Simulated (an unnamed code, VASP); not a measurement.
# Cross-check of H4C9 (armchair C ribbon N=9 H2 edges) between VASP and the unnamed code, part 2 of 2

One calculation is typed for both programs; each brings its own data sets. How far apart do they land? The cell is taken from a series of runs on this material, whose earlier steps may have relaxed, scaled, displaced or heated it; both programs get it as it stands.

VASP 6.6.1 and the unnamed code.

So far: The structure; the unnamed code: single point, PBE.

## (3) VASP: single point, PBE

Level of this step: PBE; plane waves and PAW (C, H) (VASP).

The same cell, functional, mesh and smearing now go to VASP, with its own data sets.

Lines of VASP's logs that name or quote its potential files are left out.

File INCAR:

```
SYSTEM = H4C9
PREC = Accurate
ENCUT = 520
EDIFF = 1E-06
NELM = 120
ISMEAR = -1
SIGMA = 0.05
LREAL = .FALSE.
ALGO = Normal
GGA = PE
NBANDS = 60
LORBIT = 11
LWAVE = .FALSE.
LCHARG = .FALSE.
ISIF = 2
LASPH = .TRUE.
GGA_COMPAT = .FALSE.
EFERMI = MIDGAP
KPAR = 4
```

File POSCAR:

```
H4C9
1.0
   17.9810000000      0.0000000000      0.0000000000
    0.0000000000      8.7600000000      0.0000000000
    0.0000000000      0.0000000000      4.3011900320
C H
18 8
Direct
    0.2210755020      0.5000000000      0.9891004675
    0.3628692300      0.5000000000      0.9987693115
    0.5000000000      0.5000000000      0.0013154770
    0.6371307700      0.5000000000      0.9987693115
    0.7789244980      0.5000000000      0.9891004675
    0.2210755020      0.5000000000      0.3442328655
    0.3628692300      0.5000000000      0.3345640215
    0.5000000000      0.5000000000      0.3320178560
    0.6371307700      0.5000000000      0.3345640215
    0.7789244980      0.5000000000      0.3442328655
    0.2952704060      0.5000000000      0.5050830685
    0.4312580600      0.5000000000      0.4999148470
    0.5687419400      0.5000000000      0.4999148470
    0.7047295940      0.5000000000      0.5050830685
    0.2952704060      0.5000000000      0.8282502645
    0.4312580600      0.5000000000      0.8334184860
    0.5687419400      0.5000000000      0.8334184860
    0.7047295940      0.5000000000      0.8282502645
    0.1890601820      0.5991471360      0.4278351060
    0.1890601820      0.4008528640      0.4278351060
    0.8109398180      0.5991471360      0.4278351060
    0.8109398180      0.4008528640      0.4278351060
    0.1890601820      0.5991471360      0.9054982270
    0.1890601820      0.4008528640      0.9054982270
    0.8109398180      0.5991471360      0.9054982270
    0.8109398180      0.4008528640      0.9054982270
```

File KPOINTS:

```
Automatic mesh
0
Gamma
1 1 19
0 0 0
```

The projector-augmented-wave data sets are C and H (PBE family, release 64).

On the command line:

```bash
$ mpirun -np 4 vasp_std
```

Numbers of over 12 decimals in the logs are rounded to 6 here.

The log of the run:

```text
[banner, memory and clock lines left out]
running    4 mpi-ranks, on    1 nodes
 distrk:  each k-point on    1 cores,    4 groups
 distr:  one band on    1 cores,    1 groups

 POSCAR found type information on POSCAR C H
 POSCAR found :  2 types and      26 ions
|                                                                             |
|               ----> ADVICE to this user running VASP <----                  |
|                                                                             |
|     You have a (more or less) 'large supercell' and for larger cells it     |
|     might be more efficient to use real-space projection operators.         |
|     Therefore, try LREAL= Auto in the INCAR file.                           |
|     Mind: For very accurate calculation, you might also keep the            |
|     reciprocal projection scheme (i.e. LREAL=.FALSE.).                      |
|                                                                             |

 LDA part: xc-table for (Slater+PW92), standard interpolation
 POSCAR, INCAR and KPOINTS ok, starting setup
 FFT: planning ... GRIDC
 FFT: planning ... GRID_SOFT
 FFT: planning ... GRID
 WAVECAR not read
 entering main loop
       N       E                     dE             d eps       ncg     rms          rms(c)
DAV:   1     0.616910427495E+03    0.61691E+03   -0.30898E+04  1216   0.104E+03
DAV:   2    -0.101858454428E+03   -0.71877E+03   -0.67854E+03  1776   0.246E+02
DAV:   3    -0.206173621774E+03   -0.10432E+03   -0.10373E+03  1520   0.984E+01
DAV:   4    -0.209477292217E+03   -0.33037E+01   -0.32943E+01  1592   0.218E+01
DAV:   5    -0.209572637369E+03   -0.95345E-01   -0.95200E-01  1736   0.323E+00    0.209E+01
DAV:   6    -0.197937958498E+03    0.11635E+02   -0.13135E+01  1488   0.112E+01    0.118E+01
DAV:   7    -0.193999621190E+03    0.39383E+01   -0.10622E+01  1456   0.100E+01    0.405E+00
DAV:   8    -0.193722382195E+03    0.27724E+00   -0.86257E-01  1520   0.378E+00    0.730E-01
DAV:   9    -0.193686158788E+03    0.36223E-01   -0.17590E-01  1488   0.166E+00    0.519E-01
DAV:  10    -0.193670687419E+03    0.15471E-01   -0.30658E-02  1448   0.636E-01    0.230E-01
DAV:  11    -0.193669822944E+03    0.86448E-03   -0.29927E-03  1404   0.240E-01    0.188E-01
DAV:  12    -0.193680559122E+03   -0.10736E-01   -0.15428E-02  1244   0.417E-01    0.125E-01
DAV:  13    -0.193686839712E+03   -0.62806E-02   -0.28559E-03  1320   0.206E-01    0.529E-02
DAV:  14    -0.193689925063E+03   -0.30854E-02   -0.79791E-04  1312   0.966E-02    0.511E-02
DAV:  15    -0.193691182723E+03   -0.12577E-02   -0.14453E-04  1336   0.562E-02    0.276E-02
DAV:  16    -0.193692103472E+03   -0.92075E-03   -0.14029E-04  1308   0.465E-02    0.770E-03
DAV:  17    -0.193692481585E+03   -0.37811E-03   -0.28045E-05  1292   0.189E-02    0.536E-03
DAV:  18    -0.193692684137E+03   -0.20255E-03   -0.16233E-05  1228   0.108E-02    0.486E-03
DAV:  19    -0.193692769958E+03   -0.85821E-04   -0.81076E-06  1196   0.680E-03    0.261E-03
DAV:  20    -0.193692784980E+03   -0.15022E-04   -0.24417E-06  1192   0.547E-03    0.119E-03
DAV:  21    -0.193692787334E+03   -0.23540E-05   -0.25799E-07   956   0.202E-03    0.732E-04
DAV:  22    -0.193692788584E+03   -0.12506E-05   -0.17748E-07   864   0.135E-03    0.226E-04
DAV:  23    -0.193692788849E+03   -0.26518E-06   -0.28631E-08   908   0.682E-04
   1 F= -.19369279E+03 E0= -.19369279E+03  d E =-.136569E-06
```

Parts of OUTCAR (step 3):

```text
ion  position               nearest neighbor table
   1  0.221  0.500  0.989-  23 1.10  24 1.10  15 1.50   6 1.53
   2  0.363  0.500  0.999-  15 1.42  16 1.42   7 1.44
   3  0.500  0.500  0.001-   8 1.42  16 1.43  17 1.43
   4  0.637  0.500  0.999-  18 1.42  17 1.42   9 1.44
   5  0.779  0.500  0.989-  25 1.10  26 1.10  18 1.50  10 1.53
   6  0.221  0.500  0.344-  19 1.10  20 1.10  11 1.50   1 1.53
   7  0.363  0.500  0.335-  11 1.42  12 1.42   2 1.44
   8  0.500  0.500  0.332-   3 1.42  12 1.43  13 1.43
   9  0.637  0.500  0.335-  14 1.42  13 1.42   4 1.44
  10  0.779  0.500  0.344-  21 1.10  22 1.10  14 1.50   5 1.53
  11  0.295  0.500  0.505-  15 1.39   7 1.42   6 1.50
  12  0.431  0.500  0.500-   7 1.42   8 1.43  16 1.43
  13  0.569  0.500  0.500-   9 1.42   8 1.43  17 1.43
  14  0.705  0.500  0.505-  18 1.39   9 1.42  10 1.50
  15  0.295  0.500  0.828-  11 1.39   2 1.42   1 1.50
  16  0.431  0.500  0.833-   2 1.42   3 1.43  12 1.43
  17  0.569  0.500  0.833-   4 1.42   3 1.43  13 1.43
  18  0.705  0.500  0.828-  14 1.39   4 1.42   5 1.50
  19  0.189  0.599  0.428-   6 1.10
  20  0.189  0.401  0.428-   6 1.10
  21  0.811  0.599  0.428-  10 1.10
  22  0.811  0.401  0.428-  10 1.10
  23  0.189  0.599  0.905-   1 1.10
  24  0.189  0.401  0.905-   1 1.10
  25  0.811  0.599  0.905-   5 1.10
  26  0.811  0.401  0.905-   5 1.10

  LATTYP: Found a simple orthorhombic cell.
 ALAT       =     4.3011900320
 B/A-ratio  =     2.0366456573
 C/A-ratio  =     4.1804709548

 Subroutine GETGRP returns: Found  8 space group operations
 (whereof  4 operations were pure point group operations)

The static configuration has the point symmetry C_2v.
 The point group associated with its full space group is D_2h.

 Found     10 irreducible k-points:

   k-points           NKPTS =     10   k-points in BZ     NKDIM =     10   number of bands    NBANDS=     60

   dimension x,y,z NGX =   140 NGY =   70 NGZ =   32
   dimension x,y,z NGXF=   280 NGYF=  140 NGZF=   64

   ENCUT  =  520.0 eV  38.22 Ry    6.18 a.u.  33.43 16.29  8.00*2*pi/ulx,y,z

   NELECT =      80.0000    total number of electrons

 k-points in reciprocal lattice and weights: Automatic mesh
   0.00000000  0.00000000  0.00000000       0.053
   0.00000000  0.00000000  0.05263158       0.105
   0.00000000  0.00000000  0.10526316       0.105
   0.00000000  0.00000000  0.15789474       0.105
   0.00000000  0.00000000  0.21052632       0.105
   0.00000000  0.00000000  0.26315789       0.105
   0.00000000  0.00000000  0.31578947       0.105
   0.00000000  0.00000000  0.36842105       0.105
   0.00000000  0.00000000  0.42105263       0.105
   0.00000000  0.00000000  0.47368421       0.105

 average (electrostatic) potential at core
       1 -56.6125       2 -56.7179       3 -56.7223       4 -56.7179       5 -56.6125
       6 -56.6125       7 -56.7178       8 -56.7222       9 -56.7178      10 -56.6125
      11 -56.6670      12 -56.7162      13 -56.7162      14 -56.6670      15 -56.6671
      16 -56.7162      17 -56.7162      18 -56.6671      19 -39.8457      20 -39.8457
      21 -39.8457      22 -39.8457      23 -39.8456      24 -39.8456      25 -39.8456
      26 -39.8456

 E-fermi :  -1.2146

 k-point     1 :       0.0000    0.0000    0.0000
  band No.  band energies     occupation
    ...
     36      -4.4641      2.00000
     37      -3.8557      2.00000
     38      -3.2777      2.00000
     39      -2.2232      2.00000
     40      -1.9417      2.00000
     41      -0.4765      0.00000
     42      -0.4087      0.00000
     43       0.2367      0.00000
     44       0.6685      0.00000
     45       1.0755      0.00000
    ...

 k-point     2 :       0.0000    0.0000    0.0526
  band No.  band energies     occupation
    ...
     36      -4.5004      2.00000
     37      -3.8413      2.00000
     38      -3.3842      2.00000
     39      -2.3635      2.00000
     40      -2.0003      2.00000
     41      -0.4257      0.00000
     42      -0.2582      0.00000
     43       0.3657      0.00000
     44       0.6899      0.00000
     45       1.0968      0.00000
    ...

 k-point     3 :       0.0000    0.0000    0.1053
  band No.  band energies     occupation
    ...
     36      -4.6060      2.00000
     37      -3.8011      2.00000
     38      -3.6643      2.00000
     39      -2.6932      2.00000
     40      -2.1576      2.00000
     41      -0.2909      0.00000
     42       0.1013      0.00000
     43       0.7125      0.00000
     44       0.7538      0.00000
     45       1.1607      0.00000
    ...

  Total        0.5182740     -0.0212827      0.6526787      0.0000000      0.0000000      0.0000000
  in kB        1.2256414     -0.0503305      1.5434888      0.0000000      0.0000000      0.0000000
  external PRESSURE =       0.9062666 kB  Pullay stress =       0.0000000 kB

  energy-cutoff  :      520.00
  volume of cell :      677.50
      direct lattice vectors                 reciprocal lattice vectors
    17.981000000  0.000000000  0.000000000     0.055614259  0.000000000  0.000000000
     0.000000000  8.760000000  0.000000000     0.000000000  0.114155251  0.000000000
     0.000000000  0.000000000  4.301190032     0.000000000  0.000000000  0.232493796

 POSITION                                       TOTAL-FORCE (eV/Angst)
 -----------------------------------------------------------------------------------
      3.97516      4.38000      4.25431        -0.003170      0.000000      0.001291
      6.52475      4.38000      4.29590        -0.005429      0.000000      0.010490
      8.99050      4.38000      0.00566        -0.000000      0.000000      0.000947
     11.45625      4.38000      4.29590         0.005429      0.000000      0.010490
     14.00584      4.38000      4.25431         0.003170      0.000000      0.001291
      3.97516      4.38000      1.48061        -0.003170     -0.000000     -0.001291
      6.52475      4.38000      1.43902        -0.005429      0.000000     -0.010490
      8.99050      4.38000      1.42807        -0.000000      0.000000     -0.000947
     11.45625      4.38000      1.43902         0.005429      0.000000     -0.010490
     14.00584      4.38000      1.48061         0.003170      0.000000     -0.001291
      5.30926      4.38000      2.17246        -0.005096     -0.000000     -0.013420
      7.75445      4.38000      2.15023         0.004567      0.000000      0.007110
     10.22655      4.38000      2.15023        -0.004567      0.000000      0.007110
     12.67174      4.38000      2.17246         0.005096      0.000000     -0.013420
      5.30926      4.38000      3.56246        -0.005096     -0.000000      0.013420
      7.75445      4.38000      3.58469         0.004567     -0.000000     -0.007110
     10.22655      4.38000      3.58469        -0.004567     -0.000000     -0.007110
     12.67174      4.38000      3.56246         0.005096      0.000000      0.013420
      3.39949      5.24853      1.84020        -0.013593      0.019258      0.008359
      3.39949      3.51147      1.84020        -0.013593     -0.019258      0.008359
     14.58151      5.24853      1.84020         0.013593      0.019258      0.008359
     14.58151      3.51147      1.84020         0.013593     -0.019258      0.008359
      3.39949      5.24853      3.89472        -0.013593      0.019258     -0.008359
      3.39949      3.51147      3.89472        -0.013593     -0.019258     -0.008359
     14.58151      5.24853      3.89472         0.013593      0.019258     -0.008359
     14.58151      3.51147      3.89472         0.013593     -0.019258     -0.008359
 -----------------------------------------------------------------------------------
    total drift:                                0.000000      0.000000      0.000105

  FREE ENERGIE OF THE ION-ELECTRON SYSTEM (eV)
  ---------------------------------------------------
  free  energy   TOTEN  =      -193.6927888494 eV

  energy  without entropy=     -193.6927887128  energy(sigma->0) =     -193.69278878

 total charge
# of ion       s       p       d       tot
------------------------------------------
    1        0.834   1.787   0.000   2.621
    2        0.860   1.778   0.000   2.637
    3        0.860   1.777   0.000   2.637
    4        0.860   1.778   0.000   2.637
    5        0.834   1.787   0.000   2.621
    6        0.834   1.787   0.000   2.621
    7        0.860   1.778   0.000   2.637
    8        0.860   1.777   0.000   2.637
    9        0.860   1.778   0.000   2.637
   10        0.834   1.787   0.000   2.621
   11        0.861   1.769   0.000   2.630
   12        0.860   1.777   0.000   2.637
   13        0.860   1.777   0.000   2.637
   14        0.861   1.769   0.000   2.630
   15        0.861   1.769   0.000   2.630
   16        0.860   1.777   0.000   2.637
   17        0.860   1.777   0.000   2.637
   18        0.861   1.769   0.000   2.630
   19        0.646   0.043   0.000   0.689
   20        0.646   0.043   0.000   0.689
   21        0.646   0.043   0.000   0.689
   22        0.646   0.043   0.000   0.689
   23        0.646   0.043   0.000   0.689
   24        0.646   0.043   0.000   0.689
   25        0.646   0.043   0.000   0.689
   26        0.646   0.043   0.000   0.689
--------------------------------------------------
tot         20.547  32.340   0.000  52.888

[... 3 further parts left out ...]
```

## (4) Differences

Known differences besides the potentials themselves: the cutoff is 420 eV in the unnamed code and 520 eV in VASP. Total energies have different zeros and are not compared.

The two programs side by side:

```
              quantity  unnamed  VASP  difference
gap on the k mesh (eV)   1.465  1.465       0.000
```

A gap on the mesh is an upper bound, since the band edges may lie between its points.

## (5) Outcome

| Quantity | Value |
| --- | --- |
| difference in gap on the k mesh (single point, PBE) | -3.2e-4 eV |

**Reading.** The difference in gap on the k mesh is -3.2e-4 eV (single point, PBE), within the 0.08 eV picked in this series as the mark of a large difference. How closely two codes agree says nothing of how well the functional describes the real material.

[Lines on the potential files, build, host, timing and source positions are cut from VASP's logs without a mark.]

[Logs are printed without paths, hosts, clocks, repeated set-up lines and the standing remarks that a program may print on its own settings, such as how far it seeks lower states.]

[Hosts, paths, dates, database ids (printed as entryN), source tags and the programs' standing remarks are cut or masked in the printed files.]

[VASP runs that did not converge can be left out without a line of their own.]
